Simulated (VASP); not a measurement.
Calculation: LDA (Ceperley-Alder, Perdew-Zunger), VASP's LDA PAW potentials (set 64) (plane waves; VASP).

A VASP calculation is set up with these files.

### KPOINTS
```
kpoints
0
gamma
 7 7 4
```

### INCAR
```
# general
SYSTEM  =  Si
PREC    =  Accurate
ENCUT   =  300
LREAL   =  .FALSE.   # projection in real space or not
LASPH   =  .TRUE.   # aspherical one-centre terms

# electronic loop
EDIFF   =  1E-6   # SCF stop (eV)
NELM    =  100
ALGO    =  Normal

# smearing
ISMEAR  =  -1   # Fermi-Dirac
SIGMA   =  0.01

# ions
ISIF    =  2   # forces and stress, cell fixed

# output
LWAVE   =  .FALSE.
LCHARG  =  .FALSE.
```

File POSCAR:
```
Si
6.2059680
  0.6050134322   0.0000000000   0.0000000000
 -0.3025067161   0.5239569395   0.0000000000
  0.0000000000   0.0000000000   1.0000000000
Si
4
Cartesian
 -0.0021426551   0.3491036015   0.0691080000
  0.3040458703   0.1722571313   0.9363040000
  0.2978484152   0.1727417915   0.5605850000
  0.0052618018   0.3538113546   0.4340030000
```

POTCAR, in this order: Si (LDA.64 set). Program: vasp_std.

Question: What does the run give for the energy per atom (σ→0), pressure, largest force, band gap (on the k-mesh)?

Answer: 
* **energy per atom (σ→0)**: -5.918 eV/atom
* **band gap (on the k-mesh)**: none (metal, semimetal or under 0.01 eV)
* **pressure**: 41.3 kbar
* **largest force**: 1.049 eV/Å

**OSZICAR**
```
...
DAV:   6    -0.238570939095E+02    0.42346E+00   -0.22583E-01  2564   0.265E+00    0.469E+00
DAV:   7    -0.236736127376E+02    0.18348E+00   -0.41239E-01  2516   0.358E+00    0.394E-01
DAV:   8    -0.236727833228E+02    0.82941E-03   -0.24018E-02  2832   0.108E+00    0.122E-01
DAV:   9    -0.236728416757E+02   -0.58353E-04   -0.48870E-04  3096   0.161E-01    0.758E-02
DAV:  10    -0.236728685439E+02   -0.26868E-04   -0.85893E-05  2800   0.553E-02    0.286E-02
DAV:  11    -0.236728650907E+02    0.34532E-05   -0.14296E-05  2888   0.256E-02    0.404E-03
DAV:  12    -0.236728650282E+02    0.62475E-07   -0.78842E-07  1780   0.604E-03
   1 F= -.23672865E+02 E0= -.23672770E+02  d E =-.190750E-03
```

The structure comes from a computed database's Si entry; how it stands against other phases isn't given here. The cell was not relaxed at this level, atoms are displaced from their ideal sites, and its volume differs by -5.9 % from the start's.
